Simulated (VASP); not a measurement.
Given a hypothetical, strongly compressed Ge crystal (atoms on a pyrochlore lattice, not the diamond structure):

```
CELL_PARAMETERS angstrom
      0.00000     2.83207     2.83207
      2.83207     0.00000     2.83207
      2.83207     2.83207     0.00000
ATOMIC_POSITIONS crystal
  Ge 0.62500 0.62500 0.62500
  Ge 0.12500 0.62500 0.62500
  Ge 0.62500 0.62500 0.12500
  Ge 0.62500 0.12500 0.62500
```

Method: PBE GGA, VASP's PBE PAW potentials (set 64) (plane waves; VASP). Run with 300 eV cut-off, 5×5×5 Γ-centred mesh, Gaussian smearing of 0.10 eV, potentials Ge_d.

At this cut-off the stress carries a Pulay error, which pulls relaxed volumes low. Energy and stress use the plane-wave basis of the starting cell, so the effective cut-off falls as the cell expands.

Problem. The ions, cell shape and volume are relaxed. Which structure does the run end with?

Solution. 
```
CELL_PARAMETERS angstrom
      0.00000     3.24091     3.24091
      3.24091     0.00000     3.24091
      3.24091     3.24091     0.00000
ATOMIC_POSITIONS crystal
  Ge 0.62500 0.62500 0.62500
  Ge 0.12500 0.62500 0.62500
  Ge 0.62500 0.62500 0.12500
  Ge 0.62500 0.12500 0.62500
```
Space group Fd-3m (227), at a tolerance of 0.03 Å.

Problem. How do energy and volume change from the first to the last step?

Solution. The energy (σ→0) changes by -4175.7 meV/atom and the volume by +49.9 %, in 8 ionic steps.

The starting cell comes from a Ge entry of the Crystallography Open Database, but it isn't real germanium: it has about the lattice constant of diamond-structure Ge with twice the atoms (four per primitive cell instead of two). The large expansion and energy drop come from this overcrowding, and the relaxed cell is still a hypothetical structure. Symmetry was kept, so distortions that lower it aren't found. The k-mesh is coarse (spacing 0.34 per Å in the relaxed cell, 2π included, and wider in the starting cell), so the numbers may not be converged in it. The run is one of a series of settings (EDIFFG = -0.01, IBRION = 2, ISIF = 3, NSW = 50 against the base run), some of them coarse on purpose.
